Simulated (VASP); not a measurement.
# BeCdO2 (P3_121) in VASP: further runs

One crystal, BeCdO2, is run at these levels: PBE, r2SCAN; tasks: relaxation of cell and atoms, single point.

Program: VASP 6.6.1. These are calculated values, not measurements. Logs are shortened: lines on timing, memory, paths and dates and some standing lists are left out, and cuts for length are marked.

## 1. Starting point

Symmetry: P3_121, No. 152, trigonal system. Conventional cell: a = 5.075 Å, b = 5.075 Å, c = 5.743 Å, α = 90.00°, β = 90.00°, γ = 120.00°. Be (site symmetry 2) is surrounded by 4 O at 1.66 to 1.73 Å. Cd (site symmetry 2) is surrounded by 6 O at 2.27 to 2.56 Å. O (site symmetry 1) is surrounded by 2 Be at 1.66 to 1.73 Å.

The cell was built by a generator and needn't be a form met in nature.

## 2. Relaxation of cell and atoms, PBE

Contents of INCAR:

```
SYSTEM = BeCdO2
PREC = Accurate ; ENCUT = 520
EDIFF = 1E-6 ; ISMEAR = 0
SIGMA = 0.03 ; LREAL = .False.
LASPH = .True. ; NELM = 120
ALGO = Normal ; ISIF = 3
LWAVE = .False. ; LCHARG = .False.
GGA = PE ; IBRION = 2
NSW = 90 ; EDIFFG = -0.01
KPAR = 4
```

Contents of KPOINTS:

```
regular mesh
0
Gamma
  6 6 4
  0 0 0
```

Contents of POSCAR:

```
BeCdO2
1.0
    5.0750908400      0.0000000000      0.0000000000
   -2.5375454200      4.3951575900      0.0000000000
    0.0000000000      0.0000000000      5.7430000000
Be Cd O
3 3 6
Direct
    0.4335076500      0.0000000000      0.8333333300
    0.5664923500      0.5664923500      0.5000000000
    0.0000000000      0.4335076500      0.1666666700
    0.6635486400      0.6635486400      0.0000000000
    0.3364513600      0.0000000000      0.3333333300
    0.0000000000      0.3364513600      0.6666666700
    0.4198583500      0.2906736600      0.7154797100
    0.1291846900      0.7093263400      0.9511869500
    0.8708153100      0.5801416500      0.3821463800
    0.5801416500      0.8708153100      0.6178536200
    0.2906736600      0.4198583500      0.2845202900
    0.7093263400      0.1291846900      0.0488130500
```

Potentials or basis: VASP PAW PBE potentials, release 64 (Be, Cd, O).

Run with:

```sh
> cat potpaw_PBE.64/Be/POTCAR potpaw_PBE.64/Cd/POTCAR potpaw_PBE.64/O/POTCAR > POTCAR
> mpirun -np 4 vasp_std > vasp.out
```

OUTCAR:

```text
SYSTEM = BeCdO2
   PREC = Accurate
   ENCUT = 520
   EDIFF = 1E-6
   ISMEAR = 0
   LREAL = .False.
   LASPH = .True.
   NELM = 120
   ISIF = 3
   GGA = PE
   IBRION = 2
   NSW = 90
   EDIFFG = -0.01

 ion  position               nearest neighbor table
   1  0.434  0.000  0.833-   8 1.66   7 1.66  10 1.73  12 1.73   6 2.68   4 2.68   5 2.91   5 2.91

   2  0.566  0.566  0.500-  10 1.66   9 1.66   7 1.73  11 1.73   5 2.68   6 2.68   4 2.91   4 2.91

   3  0.000  0.434  0.167-  12 1.66  11 1.66   9 1.73   8 1.73   5 2.68   4 2.68   6 2.91   6 2.91

   4  0.664  0.664  0.000-  12 2.27   8 2.27   7 2.33  11 2.33  10 2.56   9 2.56   1 2.68   3 2.68
                            12 2.85   8 2.85   2 2.91   2 2.91   5 3.49   5 3.49   6 3.49   6 3.49
   5  0.336  0.000  0.333-  11 2.27   9 2.27  12 2.33  10 2.33   7 2.56   8 2.56   3 2.68   2 2.68
                            11 2.85   9 2.85   1 2.91   1 2.91   4 3.49   4 3.49   6 3.49   6 3.49
   6  0.000  0.336  0.667-   7 2.27  10 2.27   8 2.33   9 2.33  12 2.56  11 2.56   1 2.68   2 2.68
                             7 2.85  10 2.85   3 2.91   3 2.91   4 3.49   4 3.49   5 3.49   5 3.49
   7  0.420  0.291  0.715-   1 1.66   2 1.73   6 2.27   4 2.33   5 2.56   6 2.85
   8  0.129  0.709  0.951-   1 1.66   3 1.73   4 2.27   6 2.33   5 2.56   4 2.85
   9  0.871  0.580  0.382-   2 1.66   3 1.73   5 2.27   6 2.33   4 2.56   5 2.85
  10  0.580  0.871  0.618-   2 1.66   1 1.73   6 2.27   5 2.33   4 2.56   6 2.85
  11  0.291  0.420  0.285-   3 1.66   2 1.73   5 2.27   4 2.33   6 2.56   5 2.85
  12  0.709  0.129  0.049-   3 1.66   1 1.73   4 2.27   5 2.33   6 2.56   4 2.85

  LATTYP: Found a hexagonal cell.
 ALAT       =     5.0750908400
 C/A-ratio  =     1.1316053606

  Lattice vectors:

 A1 = (   5.0750908400,   0.0000000000,   0.0000000000)
 A2 = (  -2.5375454200,   4.3951575900,   0.0000000000)
 A3 = (   0.0000000000,   0.0000000000,   5.7430000000)

Analysis of symmetry for initial positions (statically):
=====================================================================
 Subroutine PRICEL returns:
 Original cell was already a primitive cell.

 Routine SETGRP: Setting up the symmetry group for a
 hexagonal supercell.

 Subroutine GETGRP returns: Found  6 space group operations
 (whereof  2 operations were pure point group operations)
 out of a pool of 24 trial point group operations.

The static configuration has the point symmetry C_2 .
 The point group associated with its full space group is D_3 .

Analysis of symmetry for dynamics (positions and initial velocities):
=====================================================================
 Subroutine PRICEL returns:
 Original cell was already a primitive cell.

 Routine SETGRP: Setting up the symmetry group for a
 hexagonal supercell.

 Subroutine GETGRP returns: Found  6 space group operations
 (whereof  2 operations were pure point group operations)
 out of a pool of 24 trial point group operations.

The dynamic configuration has the point symmetry C_2 .
 The point group associated with its full space group is D_3 .

 Subroutine INISYM returns: Found  6 space group operations
 (whereof  2 operations are pure point group operations),
 and found     1 'primitive' translations

----------------------------------------------------------------------------------------

                                     Primitive cell

  volume of cell :     128.1023

  direct lattice vectors                    reciprocal lattice vectors
     5.075090840  0.000000000  0.000000000     0.197040808  0.113761564  0.000000000
    -2.537545420  4.395157590  0.000000000     0.000000000  0.227523127  0.000000000
     0.000000000  0.000000000  5.743000000     0.000000000  0.000000000  0.174125022

  length of vectors
     5.075090840  5.075090837  5.743000000     0.227523127  0.227523127  0.174125022

  position of ions in fractional coordinates (direct lattice)
     0.433507650  0.000000000  0.833333330
     0.566492350  0.566492350  0.500000000
     1.000000000  0.433507650  0.166666670
     0.663548640  0.663548640  0.000000000
     0.336451360  0.000000000  0.333333330
     1.000000000  0.336451360  0.666666670
     0.419858350  0.290673660  0.715479710
     0.129184690  0.709326340  0.951186950
     0.870815310  0.580141650  0.382146380
     0.580141650  0.870815310  0.617853620
     0.290673660  0.419858350  0.284520290
     0.709326340  0.129184690  0.048813050

  ion indices of the primitive-cell ions
   primitive index   ion index
                 1           1
                 2           2
                 3           3
                 4           4
                 5           5
                 6           6
                 7           7
                 8           8
                 9           9
                10          10
                11          11
                12          12

----------------------------------------------------------------------------------------

[... 29 lines left out ...]
  0.500000  0.000000  0.000000      3.000000
  0.166667  0.166667  0.000000      6.000000
  0.333333  0.166667  0.000000     12.000000
[... 16 lines left out ...]
  0.333333  0.166667  0.500000     12.000000
  0.333333  0.333333  0.500000      2.000000
   k-points           NKPTS =     24   k-points in BZ     NKDIM =     24   number of bands    NBANDS=     46
   number of dos      NEDOS =    301   number of ions     NIONS =     12
   total plane-waves  NPLWV =  76800
   dimension x,y,z NGX =    40 NGY =   40 NGZ =   48
   dimension x,y,z NGXF=    80 NGYF=   80 NGZF=   96
   ions per type =               3   3   6
   NGX,Y,Z   is equivalent  to a cutoff of  13.10, 13.10, 13.89 a.u.
   NGXF,Y,Z  is equivalent  to a cutoff of  26.21, 26.21, 27.79 a.u.
 SYSTEM =  BeCdO2
   PREC   = accura    normal or accurate (medium, high low for compatibility)
   ISTART =      0    job   : 0-new  1-cont  2-samecut
   ICHARG =      2    charge: 1-file 2-atom 10-const
   ISPIN  =      1    spin polarized calculation?
   LNONCOLLINEAR =      F non collinear calculations
   LSORBIT =      F    spin-orbit coupling
   LASPH  =      T    aspherical Exc in radial PAW
   ENCUT  =  520.0 eV  38.22 Ry    6.18 a.u.   9.44  9.44 10.68*2*pi/ulx,y,z
   NELM   =    120;   NELMIN=  2; NELMDL= -5     # of ELM steps
   EDIFF  = 0.1E-05   stopping-criterion for ELM
   LREAL  =      F    real-space projection
   EDIFFG = -.1E-01   stopping-criterion for IOM
   NSW    =     90    number of steps for IOM
   IBRION =      2    ionic relax: 0-MD 1-quasi-New 2-CG
   NFREE  =      1    steps in history (QN), initial steepest desc. (CG)
   ISIF   =      3    stress and relaxation
   ISYM   =      2    0-nonsym 1-usesym 2-fastsym
   POTIM  = 0.5000    time-step for ionic-motion
   TEBEG  =    0.0;   TEEND  =   0.0 temperature during run
   PSTRESS=    0.0 pullay stress
   NELECT =      78.0000    total number of electrons
   NUPDOWN=      -1.0000    fix difference up-down
   EMIN   =  10.00;   EMAX   =-10.00  energy-range for DOS
   EFERMI =   0.00;   METHOD = LEGACY
   ISMEAR =     0;   SIGMA  =   0.03  broadening in eV -4-tet -1-fermi 0-gaus
   EFERMI_NEDOS =   21; number of points for ismear=-14 and -15
   IALGO  =     38    algorithm
   IMIX   =      4    mixing-type and parameters
     AMIX     =   0.40;   BMIX     =  1.00
     AMIX_MAG =   1.60;   BMIX_MAG =  1.00
  volume/ion in A,a.u.               =      10.68        72.04
  Fermi-wavevector in a.u.,A,eV,Ry     =   1.387567  2.622122 26.195875  1.925343
  Thomas-Fermi vector in A             =   2.511776
   LORBIT       =      0    0 simple, 1 ext, 2 COOP (PROOUT), +10 PAW based schemes
   GGA     = PE    functional components
   LHFCALC =     F    Hartree Fock is set to
   AEXX    =    0.0000 exact exchange contribution
   IVDW    =     0    specifies the selected vdW correction
   LEPSILON=     F    determine dielectric tensor
   LRPA    =     F    only Hartree local field effects (RPA)
 conjugate gradient relaxation of ions
 non-spin polarized calculation
 Gauss-broadening in eV      SIGMA  =   0.03
  energy-cutoff  :      520.00
  volume of cell :      128.10
 maximum number of plane-waves:      3501
 NGX is ok and might be reduce to    40
   NGX = 19   NGY = 19   NGZ = 21

--------------------------------------- Ionic step        1  -------------------------------------------

 number of electron      77.9999987 magnetization

 Free energy of the ion-electron system (eV)
  ---------------------------------------------------
  ext. energy  EPLUGINS =         0.00000000
  ---------------------------------------------------
  free energy    TOTEN  =       -64.44627656 eV

  energy without entropy =      -64.44627656  energy(sigma->0) =      -64.44627656

------------------------ aborting loop because EDIFF is reached ----------------------------------------

  FORCE on cell =-STRESS in cart. coord.  units (eV):
  Direction    XX          YY          ZZ          XY          YZ          ZX
  --------------------------------------------------------------------------------------
  -------------------------------------------------------------------------------------
  Total       -0.0096003     -0.0096003     -0.3132662     -0.0000000     -0.0000000      0.0000000
  in kB       -0.1200706     -0.1200706     -3.9180232     -0.0000000     -0.0000000      0.0000000
  external PRESSURE =      -1.3860548 kB  Pullay stress =       0.0000000 kB
[... 215 lines left out ...]
  energy  without entropy=      -64.4484051809  energy(sigma->0) =      -64.44840518

--------------------------------------- Ionic step        6  -------------------------------------------

 number of electron      77.9999992 magnetization

 Free energy of the ion-electron system (eV)
  ---------------------------------------------------
  ext. energy  EPLUGINS =         0.00000000
  ---------------------------------------------------
  free energy    TOTEN  =       -64.44861802 eV

  energy without entropy =      -64.44861802  energy(sigma->0) =      -64.44861802

 E-fermi :   2.1140     XC(G=0): -11.0922

 val. band max:        1.9194656785   @ k =   0.1667   0.0000   0.2500
 cond. band min:       3.3351595296   @ k =   0.0000   0.0000   0.0000
 fundamental gap:      1.4156938510
 Fermi energy:         2.1140401772

 k-point     1 :       0.0000    0.0000    0.0000
  band No.  band energies     occupation
      1     -15.8199      2.00000
      2     -14.8384      2.00000
      3     -14.8384      2.00000
      4     -14.4044      2.00000
      5     -14.3864      2.00000
      6     -14.3864      2.00000
[... 1204 lines left out ...]
  FREE ENERGIE OF THE ION-ELECTRON SYSTEM (eV)
  ---------------------------------------------------
  free  energy   TOTEN  =       -64.4486180231 eV

  energy  without entropy=      -64.4486180231  energy(sigma->0) =      -64.44861802

 reached required accuracy - stopping structural energy minimisation
```

Run time: 1.8 min. Hardware: 4 MPI ranks of Intel Xeon Platinum 8559C (Emerald Rapids), shared host; peak memory 0.34 GiB.

Results:

- Free energy: -64.4486 eV
- Relaxed volume: 10.66 Å³/atom
- Relaxed cell: a = 5.079 Å, b = 5.079 Å, c = 5.726 Å, α = 90.00°, β = 90.00°, γ = 120.00°
- Space group after relaxing (to 0.05 Å): P3_121 (No. 152)
- Energy gained by relaxing: 0.2 meV/atom
- Ionic steps: 6
- Pressure after relaxing: 0.0 GPa
- Largest force after relaxing: 0.008 eV/Å
- Band gap on the k mesh: 1.42 eV, indirect (least direct gap 1.43 eV)

Forces on the atoms (eV/Å):
```
Be  -0.006  0.000  0.000
Be   0.003  0.005  0.000
Be   0.003 -0.005  0.000
Cd   0.004  0.007  0.000
Cd  -0.008  0.000  0.000
Cd   0.004 -0.007  0.000
O   -0.002 -0.005  0.000
O   -0.002  0.005  0.000
O   -0.003  0.004  0.000
O    0.005 -0.001  0.000
O   -0.003 -0.004  0.000
O    0.005  0.001  0.000
```

The path:
```tsv
step	energy change (eV)	largest force (eV/Å)	pressure (GPa)	volume (Å³)
1	0.0000	0.0738	-0.14	128.10
2	-0.0014	0.0292	0.03	127.93
3	-0.0017	0.0340	0.14	127.83
4	-0.0021	0.0214	-0.05	127.98
5	-0.0021	0.0186	-0.16	128.08
6	-0.0023	0.0082	-0.01	127.95
```

Final structure:
```xyz
12
Lattice="5.0795 0.0000 0.0000 -2.5397 4.3989 0.0000 0.0000 0.0000 5.7262" Properties=species:S:1:pos:R:3 pbc="T T T"
Be   -0.3307    4.3989    4.7719
Be    1.4352    2.4858    2.8631
Be   -1.1045    1.9131    0.9544
Cd    1.6874    2.9226    5.7262
Cd   -0.8350    4.3989    1.9087
Cd    4.2271    1.4763    3.8175
O     1.4013    1.2753    4.0981
O    -1.1384    3.1236    5.4456
O     2.9435    2.5477    2.1894
O     0.7346    3.8230    3.5369
O     0.4038    1.8512    1.6281
O     3.2743    0.5759    0.2806
```

Levels at points of the mesh, in eV from the valence-band top:
```tsv
k point	band 35	band 36	band 37	band 38	band 39	band 40	band 41	band 42	band 43	band 44
(0.00, 0.00, 0.00)	-0.61	-0.61	-0.50	-0.02	-0.02	1.42	5.76	5.76	7.53	7.53
(0.50, 0.00, 0.00)	-0.73	-0.54	-0.46	-0.31	-0.06	4.27	4.88	5.95	7.36	7.81
(0.00, 0.00, 0.50)	-1.14	-1.04	-0.42	-0.18	-0.18	3.75	3.75	4.53	8.57	8.57
(0.50, 0.00, 0.50)	-0.86	-0.55	-0.46	-0.42	-0.06	4.90	5.37	5.86	6.03	8.08
```

A k mesh can miss the band edges.

## 3. Relaxation of cell and atoms, PBE

Contents of INCAR:

```
SYSTEM = BeCdO2
PREC = Accurate ; ENCUT = 520
EDIFF = 1E-7 ; ISMEAR = 0
SIGMA = 0.03 ; LREAL = .False.
LASPH = .True. ; NELM = 120
ALGO = Normal ; ISIF = 3
LWAVE = .False. ; LCHARG = .False.
GGA = PE ; IBRION = 2
NSW = 60 ; EDIFFG = -0.005
POTIM = 0.3 ; KPAR = 4
```

KPOINTS is that of step 2.

Contents of POSCAR:

```
BeCdO2                                  
1.0
    5.0794504723      0.0000000000      0.0000000000
   -2.5397252362      4.3989331423      0.0000000000
   -0.0000000000     -0.0000000000      5.7262414131
  Be              Cd              O             
     3     3     6
Direct
     0.4349015908599867    1.0000000000000000    0.8333333300000021
     0.5650984091400130    0.5650984091400125    0.5000000000000000
     0.0000000000000005    0.4349015908599876    0.1666666699999979
     0.6643918499274025    0.6643918499274029    1.0000000000000000
     0.3356081500725978    1.0000000000000000    0.3333333300000021
     0.9999999999999997    0.3356081500725973    0.6666666699999979
     0.4208386434020347    0.2899117095828290    0.7156731470391878
     0.1309269338192128    0.7100882904171709    0.9509935129608093
     0.8690730661807873    0.5791613565979650    0.3823398170391930
     0.5791613565979649    0.8690730661807868    0.6176601829608072
     0.2899117095828294    0.4208386434020350    0.2843268529608121
     0.7100882904171709    0.1309269338192131    0.0490064870391909
```

Potentials or basis: VASP PAW PBE potentials, release 64 (Be, Cd, O).

Run with:

```sh
> cat potpaw_PBE.64/Be/POTCAR potpaw_PBE.64/Cd/POTCAR potpaw_PBE.64/O/POTCAR > POTCAR
> mpirun -np 4 vasp_std > vasp.out
```

Run time: 68 s. Hardware: 4 MPI ranks of Intel Xeon Platinum 8559C (Emerald Rapids), shared host; peak memory 0.34 GiB.

Results (log left out):

| Quantity | Value |
| --- | --- |
| Free energy | -64.4485 eV |
| Relaxed volume | 10.66 Å³/atom |
| Relaxed cell | a = 5.079 Å, b = 5.079 Å, c = 5.725 Å, α = 90.00°, β = 90.00°, γ = 120.00° |
| Space group after relaxing (to 0.05 Å) | P3_121 (No. 152) |
| Energy gained by relaxing | 0.0 meV/atom |
| Ionic steps | 3 |
| Pressure after relaxing | 0.0 GPa |
| Largest force after relaxing | 0.003 eV/Å |
| Band gap on the k mesh | 1.42 eV, indirect (least direct gap 1.43 eV) |

Forces in eV/Å, atoms in the order of the input:
```
Be   0.000  0.000  0.000
Be   0.000  0.000  0.000
Be   0.000  0.000  0.000
Cd   0.002  0.003  0.000
Cd  -0.003  0.000  0.000
Cd   0.002 -0.003  0.000
O    0.000  0.000  0.000
O    0.000  0.000  0.000
O    0.000  0.000  0.000
O    0.000  0.000  0.000
O    0.000  0.000  0.000
O    0.000  0.000  0.000
```

Final structure:
```
Be Cd O
1.0
     5.07908    0.00000    0.00000
    -2.53954    4.39861    0.00000
     0.00000    0.00000    5.72527
Be Cd O
3 3 6
Direct
  0.43478 0.00000 0.83333
  0.56522 0.56522 0.50000
  0.00000 0.43478 0.16667
  0.66455 0.66455 0.00000
  0.33545 0.00000 0.33333
  0.00000 0.33545 0.66667
  0.42075 0.28980 0.71567
  0.13095 0.71020 0.95100
  0.86905 0.57925 0.38234
  0.57925 0.86905 0.61766
  0.28980 0.42075 0.28433
  0.71020 0.13095 0.04900
```

Levels at points of the mesh, in eV from the valence-band top:
| k point | band 37 | band 38 | band 39 | band 40 | band 41 | band 42 |
| --- | --- | --- | --- | --- | --- | --- |
| (0.00, 0.00, 0.00) | -0.50 | -0.02 | -0.02 | 1.42 | 5.77 | 5.77 |
| (0.50, 0.00, 0.00) | -0.46 | -0.30 | -0.06 | 4.27 | 4.88 | 5.96 |
| (0.00, 0.00, 0.50) | -0.41 | -0.18 | -0.18 | 3.75 | 3.75 | 4.53 |
| (0.50, 0.00, 0.50) | -0.46 | -0.42 | -0.06 | 4.91 | 5.38 | 5.87 |

## 4. Single point, r2SCAN

Contents of INCAR:

```
  PREC = Accurate
  ENCUT = 520
  EDIFF = 1E-6
  ISMEAR = 0
  SIGMA = 0.03
  LREAL = False
  LASPH = True
  NELM = 150
  ALGO = Normal
  ISIF = 2
  LWAVE = False
  LCHARG = False
  METAGGA = R2SCAN
  LMIXTAU = True
  NBANDS = 51
  KPAR = 4
```

Contents of KPOINTS:

```
regular mesh
0
Gamma
  6 6 4
```

Contents of POSCAR:

```
BeCdO2                                  
1.0
    5.0790779144      0.0000000000      0.0000000000
   -2.5395389573      4.3986104977      0.0000000000
    0.0000000000      0.0000000000      5.7252748737
  Be              Cd              O             
     3     3     6
Direct
     0.4347804090672958    0.0000000000000000    0.8333333300000021
     0.5652195909327041    0.5652195909327041    0.5000000000000000
     0.0000000000000000    0.4347804090672958    0.1666666699999979
     0.6645451344981399    0.6645451344981399    0.0000000000000000
     0.3354548655018601    0.0000000000000000    0.3333333300000021
     0.0000000000000000    0.3354548655018601    0.6666666699999979
     0.4207508269373360    0.2898049362482008    0.7156714396264476
     0.1309458906891423    0.7101950637517992    0.9509952203735494
     0.8690541093108578    0.5792491730626640    0.3823381096264526
     0.5792491730626640    0.8690541093108578    0.6176618903735474
     0.2898049362482008    0.4207508269373360    0.2843285603735524
     0.7101950637517992    0.1309458906891423    0.0490047796264505
```

Run with:

```sh
> cat potpaw_PBE.64/Be/POTCAR potpaw_PBE.64/Cd/POTCAR potpaw_PBE.64/O/POTCAR > POTCAR
> mpirun -np 4 vasp_std > vasp.out
```

It took 2.5 min on 4 MPI ranks of Intel Xeon Platinum 8559C (Emerald Rapids), shared host; peak memory 0.37 GiB.

It converged, with:

| Item | Value |
| --- | --- |
| Free energy | -133.0078 eV |
| Pressure | -4.6 GPa |
| Largest force | 0.086 eV/Å |
| Band gap on the k mesh | 1.92 eV, indirect (least direct gap 1.93 eV) |

Forces in eV/Å, atoms in the order of the input:
```
Be  -0.086  0.000  0.000
Be   0.043  0.075  0.000
Be   0.043 -0.075  0.000
Cd  -0.016 -0.028  0.000
Cd   0.033  0.000  0.000
Cd  -0.016  0.028  0.000
O    0.033 -0.004 -0.027
O    0.033  0.004  0.027
O   -0.020 -0.026 -0.027
O   -0.013 -0.030  0.027
O   -0.020  0.026  0.027
O   -0.013  0.030 -0.027
```

Levels at points of the mesh, in eV from the valence-band top:
```
           k point  band 36  band 37  band 38  band 39  band 40  band 41  band 42  band 43
(0.00, 0.00, 0.00)    -0.62    -0.52    -0.01    -0.01     1.92     6.44     6.44     8.19
(0.50, 0.00, 0.00)    -0.55    -0.47    -0.31    -0.06     4.87     5.43     6.63     8.03
(0.00, 0.00, 0.50)    -1.04    -0.41    -0.18    -0.18     4.27     4.27     5.23     9.32
(0.50, 0.00, 0.50)    -0.57    -0.47    -0.43    -0.06     5.50     5.99     6.48     6.65
```

Caveat: the PAW data sets were made with another functional, which shifts forces and pressure a little. r2SCAN opens gaps a little over a GGA but as a rule still falls short of measured ones.
